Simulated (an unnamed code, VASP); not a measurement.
# Pt (110): VASP beside the unnamed code, part 3 of 3

One calculation is typed for both programs; each brings its own data sets. How far apart do they land? Of the first pair: The cell is taken from a series of runs on this material, whose earlier steps may have relaxed, scaled, displaced or heated it; both programs get it as it stands.

VASP 6.6.1 and the unnamed code.

So far: The structure; VASP: single point, PBE, pair 1; the unnamed code: single point, PBE, pair 1; Differences; the unnamed code: relaxation, PBE; VASP: single point, PBE, start cell, pair 2.

### Step 7. Comparison

What differs besides the data sets and the points named for the pairs above, as far as they apply: the data sets hold 180 valence electrons in the unnamed code (on its default PAW (the set named soft_2) files) and 100 in VASP. Total energies have different zeros and are not compared.

Forces (eV/Å; atoms numbered as in POSCAR):

| atom | unnamed code x, y, z | VASP x, y, z |
| --- | --- | --- |
| Pt1 | 0.000, 0.000, 0.458 | 0.000, 0.000, 0.479 |
| Pt2 | 0.000, 0.000, -1.150 | 0.000, 0.000, -1.135 |
| Pt3 | 0.000, 0.000, -0.031 | 0.000, 0.000, -0.037 |
| Pt4 | 0.000, 0.000, 0.147 | 0.000, 0.000, 0.148 |
| Pt5 | 0.000, 0.000, -0.080 | 0.000, 0.000, -0.082 |
| Pt6 | 0.000, 0.000, 0.080 | 0.000, 0.000, 0.082 |
| Pt7 | 0.000, 0.000, -0.147 | 0.000, 0.000, -0.148 |
| Pt8 | 0.000, 0.000, 0.031 | 0.000, 0.000, 0.037 |
| Pt9 | 0.000, 0.000, 1.150 | 0.000, 0.000, 1.135 |
| Pt10 | 0.000, 0.000, -0.458 | 0.000, 0.000, -0.479 |

The forces differ by 6.9 meV/Å r.m.s., which is 2.2 % of the r.m.s. force of 0.321 eV/Å (both taken over all components). Where the cell holds vacuum, a pressure given here is an average over it and none of the material.

### Step 8. The unnamed code: relaxation, PBE

This run makes the geometry at which the two programs are then compared.

The structure compared here is the end of the unnamed-code relaxation.

This is the run of step 5 again, met here at its other cell.

### Step 9. VASP: single point, PBE, relaxed atoms in a fixed cell, pair 3

The same cell, functional, mesh and smearing now go to VASP, with its own data sets.

The input, INCAR:

```
SYSTEM = Pt
PREC = Accurate
ENCUT = 400
EDIFF = 1E-06
NELM = 120
ISMEAR = 1
SIGMA = 0.1
LREAL = .FALSE.
ALGO = Normal
GGA = PE
NBANDS = 62
LASPH = .TRUE.
LORBIT = 11
LWAVE = .FALSE.
LCHARG = .FALSE.
ISIF = 2
LDIPOL = .TRUE.
IDIPOL = 3
DIPOL = 0.5 0.5 0.5
LVHAR = .TRUE.
GGA_COMPAT = .FALSE.
NELMDL = -8
KPAR = 2
```

The input, POSCAR:

```
Pt
1.0
    2.7718585823      0.0000000000      0.0000000000
    0.0000000000      3.9200000000      0.0000000000
    0.0000000000      0.0000000000     28.4733636201
Pt
10
Direct
    0.5000000000      0.5000000000      0.2789417393
    0.0000000000      1.0000000000      0.3223020798
    0.5000000000      0.5000000000      0.3757783160
    0.0000000000      1.0000000000      0.4250644272
    0.5000000000      0.5000000000      0.4756627008
    0.0000000000      1.0000000000      0.5243372904
    0.5000000000      0.5000000000      0.5749355642
    0.0000000000      1.0000000000      0.6242216753
    0.5000000000      0.5000000000      0.6776979115
    0.0000000000      1.0000000000      0.7210582520
```

The input, KPOINTS:

```
Automatic mesh
0
Gamma
12 10 1
0 0 0
```

Potentials, in the order of the species: Pt (PBE family, release 64).

On the command line:

```console
$ mpirun -np 2 vasp_std
```

Numbers of over 12 decimals in the logs are rounded to 6 here.

The log of the run:

```text
[... set-up lines as in an earlier step ...]
 entering main loop
       N       E                     dE             d eps       ncg     rms          rms(c)
DAV:   1     0.584880970069E+03    0.58488E+03   -0.40974E+04  5240   0.116E+03
DAV:   2    -0.292871729821E+02   -0.61417E+03   -0.57212E+03  6160   0.272E+02
DAV:   3    -0.610773675336E+02   -0.31790E+02   -0.29421E+02  6202   0.558E+01
DAV:   4    -0.622124344611E+02   -0.11351E+01   -0.11059E+01  6320   0.103E+01
[...]
DAV:  34    -0.584185508675E+02   -0.19139E-05   -0.61581E-08  3222   0.807E-04    0.854E-04
DAV:  35    -0.584185521209E+02   -0.12533E-05   -0.11220E-07  3178   0.120E-03    0.113E-03
DAV:  36    -0.584185522811E+02   -0.16022E-06   -0.30241E-08  3018   0.669E-04
   1 F= -.58418552E+02 E0= -.58417847E+02  d E =-.211477E-02
```

Hardware: 2 MPI ranks of AMD EPYC 7R13 (Zen 3), shared host.

Parts of OUTCAR (step 9):

```text
  Total       -2.0166710      1.9826819     -0.0997882      0.0000000      0.0000000      0.0000000
  in kB      -10.4435881     10.2675708     -0.5167662      0.0000000      0.0000000      0.0000000
  external PRESSURE =      -0.2309278 kB  Pullay stress =       0.0000000 kB

 POSITION                                       TOTAL-FORCE (eV/Angst)
 -----------------------------------------------------------------------------------
      1.38593      1.96000      7.94241         0.000000      0.000000      0.029116
      0.00000      0.00000      9.17702         0.000000      0.000000      0.001764
      1.38593      1.96000     10.69967         0.000000      0.000000     -0.003249
      0.00000      0.00000     12.10301         0.000000      0.000000      0.005817
      1.38593      1.96000     13.54372         0.000000      0.000000     -0.302143
      0.00000      0.00000     14.92965         0.000000      0.000000      0.302143
      1.38593      1.96000     16.37035         0.000000      0.000000     -0.005817
      0.00000      0.00000     17.77369         0.000000      0.000000      0.003249
      1.38593      1.96000     19.29634         0.000000      0.000000     -0.001764
      0.00000      0.00000     20.53095         0.000000      0.000000     -0.029116
 -----------------------------------------------------------------------------------
    total drift:                                0.000000      0.000000      0.001243

  FREE ENERGIE OF THE ION-ELECTRON SYSTEM (eV)
  ---------------------------------------------------
  free  energy   TOTEN  =       -58.4185522811 eV

  energy  without entropy=      -58.4164375121  energy(sigma->0) =      -58.41784736

[... 2 parts as in an earlier step ...]

[... 1 further part left out ...]
[key lines of the parts left out:]
E-fermi :   2.6970
```

### Step 10. Differences

What differs besides the data sets and the points named for the pairs above, as far as they apply: the data sets hold 180 valence electrons in the unnamed code (on its default PAW (the set named soft_2) files) and 100 in VASP. Total energies have different zeros and are not compared.

Both answers:

| quantity | unnamed code | VASP | difference |
| --- | --- | --- | --- |
| work function, lower of the two faces (eV) | 5.32 | 5.32 | 0.00 |
| work function, higher of the two faces (eV) | 5.32 | 5.32 | 0.00 |

Forces (eV/Å; atoms numbered as in POSCAR):

| atom | unnamed code x, y, z | VASP x, y, z |
| --- | --- | --- |
| Pt1 | 0.000, 0.000, -0.002 | 0.000, 0.000, 0.029 |
| Pt2 | 0.000, 0.000, 0.000 | 0.000, 0.000, 0.002 |
| Pt3 | 0.000, 0.000, 0.002 | 0.000, 0.000, -0.003 |
| Pt4 | 0.000, 0.000, 0.004 | 0.000, 0.000, 0.006 |
| Pt5 | 0.000, 0.000, -0.303 | 0.000, 0.000, -0.302 |
| Pt6 | 0.000, 0.000, 0.303 | 0.000, 0.000, 0.302 |
| Pt7 | 0.000, 0.000, -0.004 | 0.000, 0.000, -0.006 |
| Pt8 | 0.000, 0.000, -0.002 | 0.000, 0.000, 0.003 |
| Pt9 | 0.000, 0.000, 0.000 | 0.000, 0.000, -0.002 |
| Pt10 | 0.000, 0.000, 0.002 | 0.000, 0.000, -0.029 |

The forces differ by 8.1 meV/Å r.m.s., which is 10.3 % of the r.m.s. force of 0.078 eV/Å (both taken over all components). Where the cell holds vacuum, a pressure given here is an average over it and none of the material.

### Step 11. What came out

| Item | Value |
| --- | --- |
| difference in work function, lower of the two faces (single point, PBE, pair 1) | -6.4e-4 eV |
| r.m.s. force difference (single point, PBE, start cell, pair 2) | 2.2 % of the r.m.s. force |
| r.m.s. force difference (single point, PBE, relaxed atoms in a fixed cell, pair 3) | 8.1 meV/Å |

What this shows: The r.m.s. force difference is 2.2 % of the r.m.s. force (single point, PBE, start cell, pair 2), within the 3 % picked in this series as the mark of a large difference. The data sets hold unlike numbers of valence electrons (180 in the unnamed code and 100 in VASP), so part of the differences may come from the potentials. 1 further pair of this series is not shown here. Such differences can come from data sets, numerical settings and the points named under the comparisons, not from the functional's error against experiment.

[Lines on the potential files, build, host, timing and source positions are cut from VASP's logs without a mark.]

[Logs are printed without paths, hosts, clocks, repeated set-up lines and the standing remarks that a program may print on its own settings, such as how far it seeks lower states.]

[Hosts, paths, dates, database ids (printed as entryN), source tags and the programs' standing remarks are cut or masked in the printed files.]

[VASP runs that did not converge can be left out without a line of their own.]
